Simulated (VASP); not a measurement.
Input of a VASP 6.6.1 run:

The input INCAR:

```
SYSTEM = BaFeO2
ALGO = Fast
EDIFF = 1E-4
EDIFFG = -0.08
ENCUT = 520
GGA = PE
IBRION = 2
ISIF = 3
ISMEAR = 0
ISPIN = 2
LASPH = .TRUE.
LCHARG = .FALSE.
LMAXMIX = 4
LORBIT = 11
LREAL = .FALSE.
LWAVE = .FALSE.
MAGMOM = 0 3 0 0
NELM = 60
NSW = 24
PREC = Normal
SIGMA = 0.15
```

The input KPOINTS:

```
k-points
0
G
  5 5 5
  0 0 0
```

File POSCAR:

```
BaFeO2
1.0
    1.6526098100      0.9541347200      5.6897149600
   -1.6526098100      0.9541347200      5.6897149600
    0.0000000000     -1.9082694400      5.6897149600
Ba Fe O
1 1 2
Direct
    0.0000000000      0.0000000000      0.0000000000
    0.5000000000      0.5000000000      0.5000000000
    0.7703652400      0.7703652400      0.7703652400
    0.2296347600      0.2296347600      0.2296347600
```

Potentials or basis: VASP PAW PBE potentials, release 64 (Ba_sv, Fe, O).

Command:

```console
$ cat potpaw_PBE.64/Ba_sv/POTCAR potpaw_PBE.64/Fe/POTCAR potpaw_PBE.64/O/POTCAR > POTCAR
$ mpirun -np 1 vasp_std > vasp.out
```

Question: Predict the band gap on the k mesh.

Answer: 0.35 eV, indirect (least direct gap 0.50 eV).

Question: What does it give for the net moment?

Answer: 4.00 μB per cell.

Final structure:
```yaml
crystal:
  lattice:
    - [1.75588, 1.01376, 5.60202]
    - [-1.75588, 1.01376, 5.60202]
    - [0.00000, -2.02752, 5.60202]
  atoms:
    - { symbol: Ba, position: [0.00000, 0.00000, 0.00000] }
    - { symbol: Fe, position: [0.50000, 0.50000, 0.50000] }
    - { symbol: O, position: [0.77131, 0.77131, 0.77131] }
    - { symbol: O, position: [0.22869, 0.22869, 0.22869] }
```

Caveat: the k mesh is coarse (spacing up to 0.45 Å⁻¹), so the values aren't converged; spin-orbit coupling is left out, which moves the levels of the heavy elements; an odd mesh through Γ misses points on the zone boundary, where band edges often lie; a cell with one magnetic atom can't hold antiferromagnetic order, which such compounds often take.

Time and hardware: the PBE cell relaxation behind this (4 atoms in its input) took 2.1 min on one MPI rank of Intel Xeon 6975P-C (Granite Rapids). The host was shared with other jobs.
